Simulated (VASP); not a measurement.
# Si (a cell with a defect) in VASP: further runs, part 2 of 2

VASP 6.6.1. Earlier steps stand in the parts before.

## 4. Single point, PBE+D3(BJ)

Input file INCAR:

```
SYSTEM = Si
  ALGO = Normal
  EDIFF = 1E-6
  ENCUT = 400
  GGA = PE
  GGA_COMPAT = .FALSE.
  ISIF = 2
  ISMEAR = 0
  IVDW = 12
  LASPH = .TRUE.
  LCHARG = .FALSE.
  LREAL = .FALSE.
  LWAVE = .FALSE.
  NBANDS = 48
  NELM = 120
  PREC = Accurate
  SIGMA = 0.05
```

Input file KPOINTS:

```
k-points
0
G
  2 2 2
  0 0 0
```

Input file POSCAR:

```
Si
1.0
    0.0000000000      5.4300000000      5.4300000000
    5.4300000000      0.0000000000      5.4300000000
    5.4300000000      5.4300000000      0.0000000000
Si
17
Direct
   -0.0017611418     -0.0071325967     -0.0066801105
    0.0523686004      0.1491846225      0.1496477901
   -0.0016744936     -0.0071925414      0.5164041436
    0.1389985267      0.1176268877      0.6221136280
   -0.0017047882      0.5159465930     -0.0067224678
    0.1389842541      0.6216593923      0.1180807551
    0.0327144567      0.4890720994      0.4895280847
    0.1390458564      0.6216186004      0.6220876611
    0.4343113260      0.0218774401      0.0223374770
    0.6241759669      0.1066802026      0.1070724678
    0.5112315838     -0.0124678637      0.5010430018
    0.6242841621      0.1064832413      0.6629738490
    0.5112175875      0.5006074586     -0.0120361878
    0.6242545120      0.6625042357      0.1069292818
    0.5112662063      0.5005358195      0.5009903315
    0.6593740331      0.6135058932      0.6139410681
    0.6324661142      0.2891696133      0.2896395948
```

On the command line:

```bash
cat potpaw_PBE.64/Si/POTCAR > POTCAR
mpirun -np 1 vasp_std > vasp.out
```

Run time: 75 s. Hardware: 1 thread of AMD EPYC 9R45 (Zen 5), shared host; peak memory 0.31 GiB.

The run converged. Its results:

- Free energy: -93.3518 eV
- Pressure: 1.4 GPa
- Largest force: 0.052 eV/Å
- Band gap on the k mesh: zero (band 34 reaches 6.77 eV, above the bottom of band 35 at 6.73 eV)
- Dispersion energy per atom: -0.332 eV

Forces on the atoms (eV/Å):
```
Si  -0.022 -0.007 -0.007
Si   0.003 -0.004 -0.004
Si   0.007  0.021 -0.007
Si   0.012 -0.012  0.017
Si   0.007 -0.007  0.022
Si   0.013  0.017 -0.012
Si   0.014 -0.015 -0.015
Si  -0.017 -0.013 -0.013
Si   0.007 -0.007 -0.007
Si   0.000  0.000  0.000
Si  -0.001  0.000 -0.009
Si   0.000  0.000  0.000
Si  -0.001 -0.009  0.000
Si   0.001  0.000  0.000
Si   0.009  0.001  0.001
Si  -0.003  0.004  0.004
Si  -0.030  0.030  0.030
```

Stress tensor (GPa, compression positive):
```
 1.45  0.52  0.52
 0.52  1.45 -0.52
 0.52 -0.52  1.45
```

Levels at points of the mesh, in eV from the Fermi level:
| k point | band 30 | band 31 | band 32 | band 33 | band 34 | band 35 | band 36 | band 37 | band 38 | band 39 |
| --- | --- | --- | --- | --- | --- | --- | --- | --- | --- | --- |
| (0.00, 0.00, 0.00) | -1.45 | -1.14 | -0.69 | -0.69 | -0.48 | -0.04 | -0.04 | 0.28 | 0.28 | 0.80 |
| (0.50, 0.00, 0.00) | -1.37 | -1.37 | -1.29 | -1.29 | -0.23 | 0.39 | 0.39 | 1.22 | 1.22 | 1.23 |
| (0.00, 0.50, 0.00) | -1.45 | -1.37 | -1.34 | -0.86 | -0.17 | 0.21 | 0.71 | 0.94 | 1.08 | 1.34 |
| (0.00, 0.00, 0.50) | -1.45 | -1.37 | -1.34 | -0.86 | -0.17 | 0.21 | 0.71 | 0.94 | 1.08 | 1.34 |
| (0.50, 0.50, 0.50) | -1.45 | -1.37 | -1.34 | -0.86 | -0.17 | 0.22 | 0.71 | 0.94 | 1.08 | 1.34 |
| (0.50, 0.50, 0.00) | -1.92 | -1.88 | -1.70 | -0.74 | 0.01 | 0.40 | 1.33 | 1.49 | 1.59 | 1.93 |
| (0.00, 0.50, 0.50) | -1.92 | -1.88 | -1.70 | -0.74 | 0.01 | 0.40 | 1.33 | 1.49 | 1.59 | 1.93 |
| (0.50, 0.00, 0.50) | -1.92 | -1.88 | -1.70 | -0.74 | 0.01 | 0.40 | 1.33 | 1.49 | 1.59 | 1.93 |

Caveat: the k points lie up to 0.50 Å⁻¹ apart.

## 5. Single point, PBE+D3(BJ)

Input file INCAR:

```
PREC = Accurate
ENCUT = 400
EDIFF = 1E-6
ISMEAR = 0
SIGMA = 0.05
LREAL = F
LASPH = T
NELM = 120
ALGO = Normal
ISIF = 2
LWAVE = F
LCHARG = T
GGA = PE
IVDW = 12
LELF = T
LVHAR = T
NBANDS = 48
GGA_COMPAT = F
```

Input file KPOINTS:

```
regular mesh
0
Gamma
  2 2 2
```

Input file POSCAR:

```
Si
1.0
    0.0000000000      5.4300000000      5.4300000000
    5.4300000000      0.0000000000      5.4300000000
    5.4300000000      5.4300000000      0.0000000000
Si
17
Direct
   -0.0136711786      0.0028540516      0.0034509208
    0.0918953039      0.1357632597      0.1363280847
   -0.0136585635      0.0028515654      0.5076885820
    0.1272034991      0.1085979742      0.6322688766
   -0.0136709945      0.5071197974      0.0034404236
    0.1272087477      0.6316789134      0.1091813076
    0.0728661142      0.4754267035      0.4760095764
    0.1272102210      0.6316669429      0.6322582873
    0.4652266114      0.0113164825      0.0118980663
    0.6141247698      0.1237890424      0.1243448435
    0.5012676796     -0.0375380295      0.5182947514
    0.6141280847      0.1237825967      0.6380785451
    0.5012559853      0.5177268877     -0.0369790055
    0.6141234807      0.6374978821      0.1243531308
    0.5012550645      0.5177362799      0.5183246777
    0.6908871087      0.6027699816      0.6033381215
    0.4939640884      0.3350889503      0.3356515654
```

Potentials or basis: VASP PAW PBE potentials, release 64 (Si).

On the command line:

```bash
cat potpaw_PBE.64/Si/POTCAR > POTCAR
mpirun -np 1 vasp_std > vasp.out
```

OUTCAR:

```text
PREC = Accurate
   ENCUT = 400
   EDIFF = 1E-6
   ISMEAR = 0
   LREAL = F
   LASPH = T
   NELM = 120
   ISIF = 2
   GGA = PE
   IVDW = 12
 IVDW          = 12

 ion  position               nearest neighbor table
   1  0.986  0.003  0.003-   6 2.33   4 2.33   2 2.33  10 2.33
   2  0.092  0.136  0.136-   1 2.33   5 2.33   3 2.33   9 2.34
   3  0.986  0.003  0.508-   8 2.33   4 2.33   2 2.33  12 2.33
   4  0.127  0.109  0.632-   1 2.33   3 2.33   7 2.34  11 2.35
   5  0.986  0.507  0.003-   6 2.33   8 2.33   2 2.33  14 2.33
   6  0.127  0.632  0.109-   1 2.33   5 2.33   7 2.34  13 2.35
   7  0.073  0.475  0.476-   6 2.34   4 2.34   8 2.34  16 2.40  17 2.64
   8  0.127  0.632  0.632-   5 2.33   3 2.33   7 2.34  15 2.35
   9  0.465  0.011  0.012-   2 2.34  10 2.35  14 2.35  12 2.35
  10  0.614  0.124  0.124-   1 2.33   9 2.35  17 2.40  13 2.48  11 2.48
  11  0.501  0.962  0.518-  16 2.30   4 2.35  17 2.46  10 2.48  12 2.48
  12  0.614  0.124  0.638-   3 2.33   9 2.35  17 2.40  15 2.48  11 2.48
  13  0.501  0.518  0.963-  16 2.30   6 2.35  17 2.46  10 2.48  14 2.48
  14  0.614  0.637  0.124-   5 2.33   9 2.35  17 2.40  13 2.48  15 2.48
  15  0.501  0.518  0.518-  16 2.30   8 2.35  17 2.46  12 2.48  14 2.48
  16  0.691  0.603  0.603-  15 2.30  13 2.30  11 2.30   7 2.40
  17  0.494  0.335  0.336-  14 2.40  12 2.40  10 2.40  15 2.46  11 2.46  13 2.46   7 2.64

  LATTYP: Found a face centered cubic cell.
 ALAT       =    10.8600000000

  Lattice vectors:

 A1 = (   0.0000000000,   5.4300000000,   5.4300000000)
 A2 = (   5.4300000000,   0.0000000000,   5.4300000000)
 A3 = (   5.4300000000,   5.4300000000,   0.0000000000)

Analysis of symmetry for initial positions (statically):
=====================================================================
 Subroutine PRICEL returns:
 Original cell was already a primitive cell.

 Routine SETGRP: Setting up the symmetry group for a
 face centered cubic supercell.

 Subroutine GETGRP returns: Found  1 space group operations
 (whereof  1 operations were pure point group operations)
[... 153 lines left out ...]
   LORBIT       =      0    0 simple, 1 ext, 2 COOP (PROOUT), +10 PAW based schemes
   GGA     = PE    functional components
   LHFCALC =     F    Hartree Fock is set to
   AEXX    =    0.0000 exact exchange contribution
   IVDW    =    12    specifies the selected vdW correction
   LEPSILON=     F    determine dielectric tensor
   LRPA    =     F    only Hartree local field effects (RPA)
 non-spin polarized calculation
 Gauss-broadening in eV      SIGMA  =   0.05
  energy-cutoff  :      400.00
  volume of cell :      320.21
 maximum number of plane-waves:      5817
   NGX = 25   NGY = 25   NGZ = 25

 number of electron      67.9999996 magnetization

 Free energy of the ion-electron system (eV)
  ---------------------------------------------------
  ext. energy  EPLUGINS =         0.00000000
  ---------------------------------------------------
  free energy    TOTEN  =       -87.70496380 eV

  energy without entropy =      -87.69018411  energy(sigma->0) =      -87.69757395

 E-fermi :   6.7635     XC(G=0):  -9.6956

 val. band max:        6.7286642581   @ k =   0.0000   0.0000   0.0000
 cond. band min:       6.7687505863   @ k =   0.5000   0.0000   0.5000
 fundamental gap:      0.0400863282
 Fermi energy:         6.7634794963

 k-point     1 :       0.0000    0.0000    0.0000
  band No.  band energies     occupation
      1      -6.2315      2.00000
      2      -3.8637      2.00000
      3      -3.5984      2.00000
      4      -3.5982      2.00000
      5      -3.3994      2.00000
      6      -2.7066      2.00000
[... 381 lines left out ...]
     45      10.2836      0.00000
     46      10.4116      0.00000
 [bands above 46 left out]

------------------------ aborting loop because EDIFF is reached ----------------------------------------

 Edisp (eV)   -5.64630

 E8    (eV) :    -2.3358

  FORCE on cell =-STRESS in cart. coord.  units (eV):
  Direction    XX          YY          ZZ          XY          YZ          ZX
  --------------------------------------------------------------------------------------
  -------------------------------------------------------------------------------------
  Total       2.91075     2.91041     2.91102     1.04309    -1.04332     1.04376
  in kB      14.56418    14.56249    14.56551     5.21920    -5.22036     5.22253
  external pressure =       14.56 kB  Pullay stress =        0.00 kB

 VOLUME and BASIS-vectors are now :
 -----------------------------------------------------------------------------
  energy-cutoff  :      400.00
  volume of cell :      320.21
      direct lattice vectors                 reciprocal lattice vectors
     0.000000000  5.430000000  5.430000000    -0.092081031  0.092081031  0.092081031
     5.430000000  0.000000000  5.430000000     0.092081031 -0.092081031  0.092081031
     5.430000000  5.430000000  0.000000000     0.092081031  0.092081031 -0.092081031

 POSITION                                       TOTAL-FORCE (eV/Angst)
 -----------------------------------------------------------------------------------
      0.03424      5.37450      5.37126         0.012508      0.007487      0.008230
      1.47746      1.23925      1.23619        -0.013273      0.014244      0.013676
      2.77223      8.11258      5.37132        -0.007444     -0.012609      0.007873
      4.02291      4.12394      1.28040        -0.007006      0.006214     -0.015972
      2.77234      5.37445      8.10943        -0.008065      0.007776     -0.012585
      4.02287      1.28360      4.12076        -0.006307     -0.016211      0.005873
[... 9 lines left out ...]
      6.54917      7.02764      7.02456        -0.006862      0.006885      0.007209
      3.64212      4.50481      4.50176         0.030636     -0.031268     -0.031566
 -----------------------------------------------------------------------------------
    total drift:                                0.000065     -0.000036     -0.000094

  FREE ENERGIE OF THE ION-ELECTRON SYSTEM (eV)
  ---------------------------------------------------
  free  energy   TOTEN  =       -93.3512619868 eV

  energy  without entropy=      -93.3364822929  energy(sigma->0) =      -93.34387214
```

stdout:

```text
POSCAR found type information on POSCAR Si
 POSCAR found :  1 types and      17 ions
 scaLAPACK will be used
 -----------------------------------------------------------------------------
|                                                                             |
|                                                                             |
|     You have a (more or less) 'large supercell' and for larger cells it     |
|     might be more efficient to use real-space projection operators.         |
|     Therefore, try LREAL= Auto in the INCAR file.                           |
|     Mind: For very accurate calculation, you might also keep the            |
|     reciprocal projection scheme (i.e. LREAL=.FALSE.).                      |
|                                                                             |
 -----------------------------------------------------------------------------

 LDA part: xc-table for (Slater+PW92), standard interpolation
 POSCAR, INCAR and KPOINTS ok, starting setup
 FFT: planning ... GRIDC
 FFT: planning ... GRID_SOFT
 FFT: planning ... GRID
 WAVECAR not read
 entering main loop
```

Wall time 74 s (1 thread of AMD EPYC 9R45 (Zen 5), shared host); peak memory 0.31 GiB.

What came out:

```yaml
Free_energy: -93.3513 eV
Pressure: 1.5 GPa
Largest_force: 0.054 eV/Å
Band_gap_on_the_k_mesh: zero (band 34 reaches 6.77 eV, above the bottom of band 35 at 6.73 eV)
Dispersion_energy_per_atom: -0.332 eV
```

Forces in eV/Å, atoms in the order of the input:
```
Si   0.013  0.007  0.008
Si  -0.013  0.014  0.014
Si  -0.007 -0.013  0.008
Si  -0.007  0.006 -0.016
Si  -0.008  0.008 -0.013
Si  -0.006 -0.016  0.006
Si  -0.006  0.006  0.006
Si   0.017  0.006  0.006
Si  -0.002  0.001  0.002
Si   0.000  0.003  0.003
Si  -0.001  0.001 -0.006
Si  -0.003  0.001  0.003
Si  -0.001 -0.005  0.002
Si  -0.003  0.003  0.001
Si   0.006  0.002  0.002
Si  -0.007  0.007  0.007
Si   0.031 -0.031 -0.032
```

Levels at points of the mesh, in eV from the Fermi level:
| k point | band 32 | band 33 | band 34 | band 35 | band 36 | band 37 |
| --- | --- | --- | --- | --- | --- | --- |
| (0.00, 0.00, 0.00) | -0.69 | -0.69 | -0.48 | -0.04 | -0.03 | 0.28 |
| (0.50, 0.00, 0.00) | -1.28 | -1.28 | -0.22 | 0.39 | 0.39 | 1.22 |
| (0.00, 0.50, 0.00) | -1.34 | -0.86 | -0.17 | 0.22 | 0.71 | 0.95 |
| (0.00, 0.00, 0.50) | -1.34 | -0.86 | -0.17 | 0.22 | 0.71 | 0.95 |
| (0.50, 0.50, 0.50) | -1.34 | -0.86 | -0.17 | 0.22 | 0.71 | 0.95 |
| (0.50, 0.50, 0.00) | -1.70 | -0.73 | 0.01 | 0.41 | 1.33 | 1.49 |
| (0.00, 0.50, 0.50) | -1.70 | -0.73 | 0.01 | 0.41 | 1.33 | 1.49 |
| (0.50, 0.00, 0.50) | -1.70 | -0.73 | 0.01 | 0.41 | 1.33 | 1.49 |

Caveat: the k points lie up to 0.50 Å⁻¹ apart.
